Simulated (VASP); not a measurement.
Input:

```xyz
71
Lattice="9.3112 0.0000 0.0000 0.0000 9.3112 0.0000 0.0000 0.0000 8.9060" Properties=species:S:1:pos:R:3 pbc="T T T"
Ti     0.0000     0.0000     0.0000
Ti     2.3278     2.3278     1.4843
Ti     0.0000     0.0000     2.9687
Ti     2.3278     2.3278     4.4530
Ti     0.0000     0.0000     5.9374
Ti     2.3278     2.3278     7.4217
Ti     0.0000     4.6556     0.0000
Ti     2.3278     6.9834     1.4843
Ti     0.0000     4.6556     2.9687
Ti     2.3134     6.9442     4.4412
Ti     0.0000     4.6556     5.9374
Ti     2.3278     6.9834     7.4217
Ti     4.6556     0.0000     0.0000
Ti     6.9834     2.3278     1.4843
Ti     4.6556     0.0000     2.9687
Ti     6.9834     2.3278     4.4530
Ti     4.6556     0.0000     5.9374
Ti     6.9834     2.3278     7.4217
Ti     4.6556     4.6556     0.0000
Ti     6.9834     6.9834     1.4843
Ti     4.6442     4.6171     2.9424
Ti     6.9834     6.9834     4.4530
Ti     4.6192     4.6674     5.9401
Ti     6.9834     6.9834     7.4217
O      1.4200     1.4200     0.0000
O      3.7478     0.9078     1.4843
O      0.9078     3.7478     1.4843
O      3.2357     3.2357     0.0000
O      1.4200     1.4200     2.9687
O      3.7478     0.9078     4.4530
O      0.9078     3.7478     4.4530
O      3.1929     3.2576     2.9709
O      1.4200     1.4200     5.9374
O      3.7478     0.9078     7.4217
O      0.9078     3.7478     7.4217
O      3.2384     3.1978     5.8998
O      1.4200     6.0756     0.0000
O      3.7017     5.5668     1.5038
O      0.9078     8.4034     1.4843
O      3.2357     7.8913     0.0000
O      1.4591     6.1113     2.9316
O      0.9078     8.4034     4.4530
O      3.2148     7.9263     2.9256
O      1.4480     6.0924     5.9438
O      3.7138     5.5209     7.3837
O      0.9078     8.4034     7.4217
O      3.2209     7.8514     5.9857
O      6.0756     1.4200     0.0000
O      8.4034     0.9078     1.4843
O      5.5635     3.7478     1.4843
O      7.8913     3.2357     0.0000
O      6.0756     1.4200     2.9687
O      8.4034     0.9078     4.4530
O      5.5747     3.7014     4.4138
O      7.8913     3.2357     2.9687
O      6.0756     1.4200     5.9374
O      8.4034     0.9078     7.4217
O      5.5635     3.7478     7.4217
O      7.8913     3.2357     5.9374
O      6.0756     6.0756     0.0000
O      8.4034     5.5635     1.4843
O      5.5635     8.4034     1.4843
O      7.8913     7.8913     0.0000
O      6.1066     6.0494     2.9807
O      8.4034     5.5635     4.4530
O      5.5635     8.4034     4.4530
O      7.8913     7.8913     2.9687
O      6.0535     6.1064     5.9735
O      8.4034     5.5635     7.4217
O      5.5635     8.4034     7.4217
O      7.8913     7.8913     5.9374
```
Cell charge -1.

Method: PBE GGA, VASP's PBE PAW potentials (set 64) (plane waves; VASP). Numerical set-up: PREC = Normal, LREAL = Auto, ISYM = 0, NELECT = 379.0, EDIFF = 1E-5, 400 eV cut-off, 1×1×1 Γ-centred mesh, Gaussian smearing of 0.050 eV, potentials Ti O. Starting moments (MAGMOM): 71*0.0423. The cell's moment is fixed (NUPDOWN = 3), a high-spin state that need not be the lowest.

At this cut-off the stress carries a Pulay error, which pulls relaxed volumes low. The cell is charged, with a uniform compensating background. The supercell is sampled at Γ alone, which is coarse: total energies, pressure and levels can be off, energies of defects by several tenths of an eV.

**Question.** The ions are relaxed. Predict the relaxed structure.

**Answer.** 
```xyz
71
Lattice="9.3112 0.0000 0.0000 0.0000 9.3112 0.0000 0.0000 0.0000 8.9060" Properties=species:S:1:pos:R:3 pbc="T T T"
Ti     0.0820     9.2271     8.9038
Ti     2.3121     2.3394     1.4818
Ti     9.2529     0.0518     2.9290
Ti     2.3223     2.3333     4.4518
Ti     9.2531     0.0527     5.9735
Ti     2.3130     2.3391     7.4219
Ti     9.3040     4.6776     8.9048
Ti     2.3370     6.9763     1.5008
Ti     9.3034     4.6504     2.9705
Ti     2.1313     7.1779     4.4514
Ti     9.3005     4.6468     5.9328
Ti     2.3318     6.9718     7.4011
Ti     4.6322     0.0054     8.9044
Ti     7.0499     2.2632     1.4624
Ti     4.6627     0.0092     2.9705
Ti     6.9904     2.3194     4.4516
Ti     4.6597     0.0061     5.9328
Ti     7.0456     2.2594     7.4411
Ti     4.5606     4.7460     8.9041
Ti     6.9682     6.9959     1.4811
Ti     4.8144     4.4923     2.7967
Ti     6.9715     6.9823     4.4516
Ti     4.8140     4.4922     6.1063
Ti     6.9695     6.9964     7.4222
O      1.4100     1.4049     8.9045
O      3.7183     0.9073     1.4913
O      0.9052     3.7399     1.4862
O      3.2388     3.2596     8.9046
O      1.3968     1.4187     2.9639
O      3.7102     0.9048     4.4517
O      0.8802     3.7155     4.4515
O      3.2493     3.2986     2.9902
O      1.3966     1.4186     5.9392
O      3.7186     0.9072     7.4117
O      0.9057     3.7400     7.4171
O      3.2491     3.2986     5.9132
O      1.4493     6.0444     8.9045
O      3.7633     5.5442     1.5409
O      0.9402     8.3679     1.5216
O      3.2636     7.8591     8.9044
O      1.4819     6.0260     3.0186
O      0.8546     8.4539     4.4517
O      3.2825     7.8264     3.0190
O      1.4815     6.0256     5.8841
O      3.7637     5.5439     7.3615
O      0.9399     8.3677     7.3812
O      3.2820     7.8260     5.8843
O      6.0685     1.4030     8.9052
O      8.4003     0.9083     1.4495
O      5.6000     3.7068     1.3876
O      7.9047     3.2402     8.9036
O      6.0367     1.4504     2.9631
O      8.3570     0.9510     4.4512
O      5.4902     3.8172     4.4511
O      7.8585     3.2722     2.9637
O      6.0362     1.4496     5.9392
O      8.3995     0.9074     7.4537
O      5.5997     3.7061     7.5151
O      7.8579     3.2714     5.9399
O      6.0483     6.0678     8.9048
O      8.4006     5.5898     1.4919
O      5.5674     8.4020     1.4864
O      7.9029     7.8974     8.9048
O      6.0083     6.0581     2.9901
O      8.4024     5.5974     4.4517
O      5.5924     8.4271     4.4515
O      7.8892     7.9106     2.9644
O      6.0085     6.0572     5.9134
O      8.4010     5.5896     7.4117
O      5.5673     8.4021     7.4170
O      7.8886     7.9104     5.9389
```
Cell charge -1. The cell ends with 3.00 μB, on the first 30 sites 0.26 0.15 0.20 0.13 0.20 0.15 0.13 0.14 0.13 0.08 0.13 0.14 0.13 0.14 0.13 0.13 0.13 0.14 0.16 0.15 0.06 0.14 0.06 0.15 -0.01 -0.01 -0.01 -0.01 -0.01 -0.01 μB.

**Question.** How much energy does the relaxation gain?

**Answer.** The energy (σ→0) changes by -26.1 meV/atom, in 26 ionic steps.

```
step  E(σ→0) (eV)  max force (eV/Å)  pressure (GPa)  volume (Å³)
----  -----------  ----------------  --------------  -----------
1       -619.9406             2.410           -2.64       772.15
2       -620.8311             1.490           -2.57       772.15
3       -620.8573             1.694           -2.41       772.15
4       -621.2834             2.919           -1.80       772.15
5       -621.3232             2.259           -1.97       772.15
6       -621.5186             1.165           -2.20       772.15
7       -621.5810             0.739           -2.17       772.15
8       -621.7033             0.248           -1.89       772.15
9       -621.7044             0.305           -1.86       772.15
10      -621.7438             0.196           -1.81       772.15
11      -621.7447             0.225           -1.80       772.15
12      -621.7632             0.314           -1.91       772.15
13      -621.7636             0.371           -1.93       772.15
14      -621.7754             0.152           -1.94       772.15
15      -621.7754             0.154           -1.93       772.15
16      -621.7818             0.110           -1.99       772.15
17      -621.7821             0.113           -2.00       772.15
18      -621.7864             0.101           -1.99       772.15
19      -621.7865             0.121           -1.98       772.15
20      -621.7890             0.060           -1.96       772.15
21      -621.7890             0.060           -1.96       772.15
22      -621.7899             0.047           -1.96       772.15
23      -621.7899             0.063           -1.95       772.15
24      -621.7906             0.049           -1.95       772.15
25      -621.7906             0.061           -1.95       772.15
26      -621.7912             0.030           -1.96       772.15
```

The cell is a supercell with a defect, built from TiO2 (rutile): vac_O, charge -1. The excess electrons are spread over all the Ti sites. PBE without a U favours such spreading, and can miss states with electrons localised on single Ti ions (polarons), around which the ions would relax differently.
